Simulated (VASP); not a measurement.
# NaB3 (P3m1) in VASP: reference runs

Reference runs on NaB3: the cell as given.

All numbers are computed with VASP 6.6.1; they aren't measurements. Logs are shortened: lines on timing, memory, paths and dates and some standing lists are left out, and cuts for length are marked.

**1. The crystal as given**

It takes space group P3m1 (No. 156, trigonal). The conventional cell has a = 3.320 Å, b = 3.320 Å, c = 4.369 Å, α = 90.00°, β = 90.00°, γ = 120.00°. Around Na (site symmetry 3m) lie 3 B at 2.07 Å. B (site symmetry m) has 2 B at 1.32 Å as nearest neighbours.

The cell was built by a generator and needn't be a form met in nature.

**2. Single point, PBE**

INCAR

```
ALGO     = Normal         # electronic algorithm
EDIFF    = 1E-7           # SCF threshold, eV
ENCUT    = 520            # plane-wave cutoff, eV
GGA      = PE             # functional
ISIF     = 2              # what is computed and relaxed
ISMEAR   = -1             # smearing method
LASPH    = T              # aspherical terms in the spheres
LCHARG   = F              # write CHGCAR
LREAL    = F              # projectors in reciprocal space
LWAVE    = F              # write WAVECAR
NBANDS   = 16             # bands
NELM     = 100            # most SCF steps
PREC     = Accurate       # precision mode
SIGMA    = 0.05           # smearing width, eV
```

KPOINTS

```
k-points
0
Gamma
  9 9 6
```

POSCAR

```
NaB3
1.0
    3.3197615900      0.0000000000      0.0000000000
   -1.6598808000      2.8749978700      0.0000000000
    0.0000000000      0.0000000000      4.3692460100
Na B
1 3
Direct
    0.0000000000      0.0000000000      0.8590876900
    0.7995649300      0.2004350700      0.4654692900
    0.7995649300      0.5991298700      0.4654692900
    0.4008701300      0.2004350700      0.4654692900
```

Potentials or basis: VASP PAW PBE potentials, release 64 (Na_pv, B).

The run is started by

```bash
cat potpaw_PBE.64/Na_pv/POTCAR potpaw_PBE.64/B/POTCAR > POTCAR
mpirun -np 1 vasp_std > vasp.out
```

OUTCAR:

```text
EDIFF = 1E-7
   ENCUT = 520
   GGA = PE
   ISIF = 2
   ISMEAR = -1
   LASPH = T
   LREAL = F
   NELM = 100
   PREC = Accurate

 ion  position               nearest neighbor table
   1  0.000  0.000  0.859-   4 2.07   3 2.07   2 2.07
   2  0.800  0.200  0.465-   4 1.32   3 1.32   4 2.00   3 2.00   1 2.07
   3  0.800  0.599  0.465-   4 1.32   2 1.32   4 2.00   2 2.00   1 2.07
   4  0.401  0.200  0.465-   3 1.32   2 1.32   3 2.00   2 2.00   1 2.07

  LATTYP: Found a hexagonal cell.
 ALAT       =     3.3197615900
 C/A-ratio  =     1.3161324666

  Lattice vectors:

 A1 = (   3.3197615900,   0.0000000000,   0.0000000000)
 A2 = (  -1.6598808000,   2.8749978700,   0.0000000000)
 A3 = (   0.0000000000,   0.0000000000,   4.3692460100)

Analysis of symmetry for initial positions (statically):
=====================================================================
 Subroutine PRICEL returns:
 Original cell was already a primitive cell.

 Routine SETGRP: Setting up the symmetry group for a
 hexagonal supercell.

 Subroutine GETGRP returns: Found  6 space group operations
 (whereof  6 operations were pure point group operations)
 out of a pool of 24 trial point group operations.

The static configuration has the point symmetry C_3v.

Analysis of symmetry for dynamics (positions and initial velocities):
=====================================================================
 Subroutine PRICEL returns:
 Original cell was already a primitive cell.

 Routine SETGRP: Setting up the symmetry group for a
 hexagonal supercell.

 Subroutine GETGRP returns: Found  6 space group operations
 (whereof  6 operations were pure point group operations)
 out of a pool of 24 trial point group operations.

The dynamic configuration has the point symmetry C_3v.

 Subroutine INISYM returns: Found  6 space group operations
 (whereof  6 operations are pure point group operations),
 and found     1 'primitive' translations

----------------------------------------------------------------------------------------

                                     Primitive cell

  volume of cell :      41.7014

  direct lattice vectors                    reciprocal lattice vectors
     3.319761590  0.000000000  0.000000000     0.301226450  0.173913173  0.000000000
    -1.659880800  2.874997870  0.000000000     0.000000000  0.347826345  0.000000000
     0.000000000  0.000000000  4.369246010     0.000000000  0.000000000  0.228872441

  length of vectors
[... 83 lines left out ...]
   LASPH  =      T    aspherical Exc in radial PAW
   ENCUT  =  520.0 eV  38.22 Ry    6.18 a.u.   6.17  6.17  8.12*2*pi/ulx,y,z
   NELM   =    100;   NELMIN=  2; NELMDL= -5     # of ELM steps
   EDIFF  = 0.1E-06   stopping-criterion for ELM
   LREAL  =      F    real-space projection
   EDIFFG = 0.1E-05   stopping-criterion for IOM
   NSW    =      0    number of steps for IOM
   IBRION =     -1    ionic relax: 0-MD 1-quasi-New 2-CG
   NFREE  =      0    steps in history (QN), initial steepest desc. (CG)
   ISIF   =      2    stress and relaxation
   ISYM   =      2    0-nonsym 1-usesym 2-fastsym
   POTIM  = 0.5000    time-step for ionic-motion
   TEBEG  =    0.0;   TEEND  =   0.0 temperature during run
   PSTRESS=    0.0 pullay stress
   NELECT =      16.0000    total number of electrons
   NUPDOWN=      -1.0000    fix difference up-down
   EMIN   =  10.00;   EMAX   =-10.00  energy-range for DOS
   EFERMI =   0.00;   METHOD = LEGACY
   ISMEAR =    -1;   SIGMA  =   0.05  broadening in eV -4-tet -1-fermi 0-gaus
   EFERMI_NEDOS =   21; number of points for ismear=-14 and -15
   IALGO  =     38    algorithm
   IMIX   =      4    mixing-type and parameters
     AMIX     =   0.40;   BMIX     =  1.00
     AMIX_MAG =   1.60;   BMIX_MAG =  1.00
  volume/ion in A,a.u.               =      10.43        70.35
  Fermi-wavevector in a.u.,A,eV,Ry     =   1.189591  2.248002 19.253984  1.415128
  Thomas-Fermi vector in A             =   2.325695
   LORBIT       =      0    0 simple, 1 ext, 2 COOP (PROOUT), +10 PAW based schemes
   GGA     = PE    functional components
   LHFCALC =     F    Hartree Fock is set to
   AEXX    =    0.0000 exact exchange contribution
   IVDW    =     0    specifies the selected vdW correction
   LEPSILON=     F    determine dielectric tensor
   LRPA    =     F    only Hartree local field effects (RPA)
 non-spin polarized calculation
  energy-cutoff  :      520.00
  volume of cell :       41.70
 maximum number of plane-waves:      1140
 NGX is ok and might be reduce to    28
   NGX = 13   NGY = 13   NGZ = 17

 number of electron      15.9999997 magnetization

 Free energy of the ion-electron system (eV)
  ---------------------------------------------------
  ext. energy  EPLUGINS =         0.00000000
  ---------------------------------------------------
  free energy    TOTEN  =       -13.41821938 eV

  energy without entropy =      -13.40690110  energy(sigma->0) =      -13.41256024

 E-fermi :   4.7103     XC(G=0):  -9.6957

 val. band max:        4.6969448152   @ k =  -0.2222  -0.4444   0.3333
 cond. band min:       4.7313154195   @ k =   0.0000   0.0000   0.0000
 fundamental gap:      0.0343706044
 Fermi energy:         4.7102713235

 k-point     1 :       0.0000    0.0000    0.0000
  band No.  band energies     occupation
      1     -21.1061      2.00000
      2     -20.9502      2.00000
      3     -20.9502      2.00000
      4      -9.2956      2.00000
      5      -2.5951      2.00000
      6      -1.1687      2.00000
[... 433 lines left out ...]
      3     -20.9684      2.00000
      4      -8.5177      2.00000
      5      -3.3038      2.00000
      6      -0.4393      2.00000
[... 8 lines left out ...]
     15      16.3064      0.00000
     16      17.2580      0.00000

 [... further k-points ...]
[... 5 lines left out ...]
  --------------------------------------------------------------------------------------
  -------------------------------------------------------------------------------------
  Total       21.4653681     21.4653681      8.0480699     -0.0000000      0.0000000      0.0000000
  in kB      824.7038120    824.7038112    309.2084829     -0.0000014      0.0000000      0.0000000
  external PRESSURE =     652.8720354 kB  Pullay stress =       0.0000000 kB

 VOLUME and BASIS-vectors are now :
 -----------------------------------------------------------------------------
  energy-cutoff  :      520.00
  volume of cell :       41.70
      direct lattice vectors                 reciprocal lattice vectors
     3.319761590  0.000000000  0.000000000     0.301226450  0.173913173  0.000000000
    -1.659880800  2.874997870  0.000000000     0.000000000  0.347826345  0.000000000
     0.000000000  0.000000000  4.369246010     0.000000000  0.000000000  0.228872441

 POSITION                                       TOTAL-FORCE (eV/Angst)
 -----------------------------------------------------------------------------------
      0.00000      0.00000      3.75357        -0.000000      0.000000      5.476300
      2.32167      0.57625      2.03375        15.554027     -8.980122     -1.825433
      1.65988      1.72250      2.03375        -0.000000     17.960244     -1.825433
      0.99809      0.57625      2.03375       -15.554027     -8.980122     -1.825433
 -----------------------------------------------------------------------------------
    total drift:                                0.000004     -0.000002     -0.000218

  FREE ENERGIE OF THE ION-ELECTRON SYSTEM (eV)
  ---------------------------------------------------
  free  energy   TOTEN  =       -13.4182193765 eV

  energy  without entropy=      -13.4069010965  energy(sigma->0) =      -13.41256024
```

It took 46 s on 1 thread of Intel Xeon Platinum 8259CL at 2.50GHz (Skylake/Cascade Lake), shared host; peak memory 0.17 GiB.

What came out:

| Quantity | Value |
| --- | --- |
| Free energy | -13.4182 eV |
| Pressure | 65.3 GPa |
| Largest force | 18.053 eV/Å |
| Band gap on the k mesh | none (metal or under the smearing width) |

Forces on the atoms (eV/Å):
```
Na    0.000   0.000   5.476
B    15.554  -8.980  -1.825
B     0.000  17.960  -1.825
B   -15.554  -8.980  -1.825
```

Stress tensor (GPa, compression positive):
```
82.47  0.00  0.00
 0.00 82.47  0.00
 0.00  0.00 30.92
```

Levels at points of the mesh, in eV from the Fermi level:
```
           k point  band 4  band 5  band 6  band 7  band 8  band 9  band 10  band 11  band 12  band 13
(0.00, 0.00, 0.00)  -14.01   -7.31   -5.88   -1.73   -1.73    0.02     4.08     4.08     7.66     7.66
(0.00, 0.00, 0.50)  -13.79   -7.20   -7.11   -1.68   -1.68    3.30     4.10     4.10     7.22     7.22
```

Caveat: the pressure on the cell as given is tens of GPa; forces of over 1 eV/Å show positions far from the minimum, so gaps and moduli don't describe the material at rest.
